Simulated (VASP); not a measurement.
Output of a VASP run:

File OSZICAR:
```
       N       E                     dE             d eps       ncg     rms          rms(c)
DAV:   1     0.361620159036E+03    0.36162E+03   -0.20650E+04  1868   0.277E+03
DAV:   2     0.182365673005E+02   -0.34338E+03   -0.33353E+03  1820   0.451E+02
DAV:   3    -0.160877808240E+02   -0.34324E+02   -0.32636E+02  2246   0.182E+02
DAV:   4    -0.171745203924E+02   -0.10867E+01   -0.10742E+01  2540   0.358E+01
DAV:   5    -0.171905648337E+02   -0.16044E-01   -0.16001E-01  2656   0.334E+00    0.160E+01
DAV:   6    -0.155932940091E+02    0.15973E+01   -0.25864E+01  2066   0.116E+02    0.725E+00
DAV:   7    -0.145596206867E+02    0.10337E+01   -0.67481E+00  2254   0.853E+01    0.525E+00
DAV:   8    -0.145406348281E+02    0.18986E-01   -0.44005E-01  2628   0.885E+00    0.338E+00
DAV:   9    -0.145391588894E+02    0.14759E-02   -0.29213E-01  2796   0.133E+01    0.192E+00
DAV:  10    -0.145122777823E+02    0.26881E-01   -0.13257E-01  2954   0.986E+00    0.169E-01
DAV:  11    -0.145131435481E+02   -0.86577E-03   -0.11871E-02  2604   0.122E+00    0.220E-01
DAV:  12    -0.145129738668E+02    0.16968E-03   -0.35285E-04  2792   0.248E-01    0.770E-02
DAV:  13    -0.145129404898E+02    0.33377E-04   -0.18747E-04  2748   0.156E-01    0.123E-02
DAV:  14    -0.145129403853E+02    0.10451E-06   -0.12665E-05  1912   0.413E-02    0.715E-03
DAV:  15    -0.145129404709E+02   -0.85586E-07   -0.19105E-07  1010   0.819E-03
   1 F= -.16955787E+02 E0= -.16955119E+02  d E =-.169558E+02
       N       E                     dE             d eps       ncg     rms          rms(c)
DAV:   1    -0.145529315441E+02   -0.39991E-01   -0.42225E-01  2036   0.123E+01    0.127E+00
DAV:   2    -0.145357286695E+02    0.17203E-01   -0.21004E-01  1952   0.111E+01    0.551E-01
DAV:   3    -0.145278632940E+02    0.78654E-02   -0.48084E-02  2060   0.630E+00    0.277E-01
DAV:   4    -0.145273657456E+02    0.49755E-03   -0.20215E-03  2760   0.802E-01    0.197E-01
DAV:   5    -0.145271286357E+02    0.23711E-03   -0.10357E-03  2874   0.771E-01    0.759E-02
DAV:   6    -0.145270732257E+02    0.55410E-04   -0.19250E-04  2782   0.255E-01    0.310E-02
DAV:   7    -0.145270697946E+02    0.34311E-05   -0.56688E-05  2796   0.112E-01    0.619E-03
DAV:   8    -0.145270704513E+02   -0.65674E-06   -0.53296E-06  1742   0.269E-02
   2 F= -.16955618E+02 E0= -.16955008E+02  d E =0.168273E-03
       N       E                     dE             d eps       ncg     rms          rms(c)
DAV:   1    -0.145287028822E+02   -0.16331E-02   -0.16655E-01  2024   0.765E+00    0.813E-01
DAV:   2    -0.145220602357E+02    0.66426E-02   -0.86544E-02  1986   0.709E+00    0.362E-01
DAV:   3    -0.145186707332E+02    0.33895E-02   -0.20036E-02  2062   0.415E+00    0.169E-01
DAV:   4    -0.145185037066E+02    0.16703E-03   -0.87212E-04  2764   0.478E-01    0.125E-01
DAV:   5    -0.145184137738E+02    0.89933E-04   -0.40061E-04  2864   0.476E-01    0.437E-02
DAV:   6    -0.145183928201E+02    0.20954E-04   -0.68260E-05  2764   0.145E-01    0.207E-02
DAV:   7    -0.145183900633E+02    0.27568E-05   -0.21873E-05  2758   0.722E-02    0.327E-03
DAV:   8    -0.145183895798E+02    0.48347E-06   -0.19294E-06  1156   0.161E-02
   3 F= -.16955921E+02 E0= -.16955274E+02  d E =-.133946E-03
```

### OUTCAR
```
------------------------ aborting loop because EDIFF is reached ----------------------------------------
 Edisp (eV)   -2.43753
  FORCE on cell =-STRESS in cart. coord.  units (eV):
  Direction    XX          YY          ZZ          XY          YZ          ZX
  --------------------------------------------------------------------------------------
  Total       0.00661     0.00661     0.00661    -0.00000     0.00000     0.00000
  in kB       0.20527     0.20527     0.20527    -0.00000     0.00000     0.00000
  external pressure =        0.21 kB  Pullay stress =        0.00 kB
  volume of cell :       51.61
      direct lattice vectors                 reciprocal lattice vectors
     3.723157053  0.000000000 -0.000000000     0.268589261 -0.000000000  0.000000000
     0.000000000  3.723157053  0.000000000    -0.000000000  0.268589261 -0.000000000
    -0.000000000  0.000000000  3.723157053     0.000000000 -0.000000000  0.268589261
  FREE ENERGIE OF THE ION-ELECTRON SYSTEM (eV)
  ---------------------------------------------------
  free  energy   TOTEN  =       -16.9559207175 eV

  energy  without entropy=      -16.9539807728  energy(sigma->0) =      -16.95527407

 reached required accuracy - stopping structural energy minimisation
```
(Selected blocks of OUTCAR.)

### POSCAR
```
Cu3Au
1
    3.7205637812     0.0000000000    -0.0000000000
    0.0000000000     3.7205637812     0.0000000000
    0.0000000000     0.0000000000     3.7205637812
Cu Au
3 1
Direct
  0.0000000000   0.5000000000   0.5000000000
  0.5000000000   0.0000000000   0.5000000000
  0.5000000000   0.5000000000   0.0000000000
  0.0000000000   0.0000000000   0.0000000000
```

Question: Reconstruct the remaining input files.

Answer: Several could match; the one computed here: the input of the run itself, PBE GGA with D3 dispersion (Becke-Johnson damping), plane waves, VASP's PBE PAW potentials (set 64).

INCAR:
```
! general
SYSTEM  = Cu3Au
PREC    = Accurate
ENCUT   = 520
LREAL   = .FALSE.
LASPH   = .TRUE.

! electronic loop
EDIFF   = 1E-6
NELM    = 100
ALGO    = Normal
LMAXMIX = 6

! smearing
ISMEAR  = 1
SIGMA   = 0.1

! functional
GGA     = PE
IVDW    = 12

! ions
IBRION  = 2
NSW     = 60
ISIF    = 3
EDIFFG  = -0.02

! output
LWAVE   = .FALSE.
LCHARG  = .FALSE.
```

### KPOINTS
```
Automatic mesh
0
Gamma
8 8 8
0 0 0
```

POTCAR, in this order: Cu Au (PBE.64 set). Program: vasp_std.

The compound is Cu3Au in the L1_2 structure. This run relaxes it. Symmetry was kept, so distortions that lower it aren't found. The start is the result of an earlier pass.
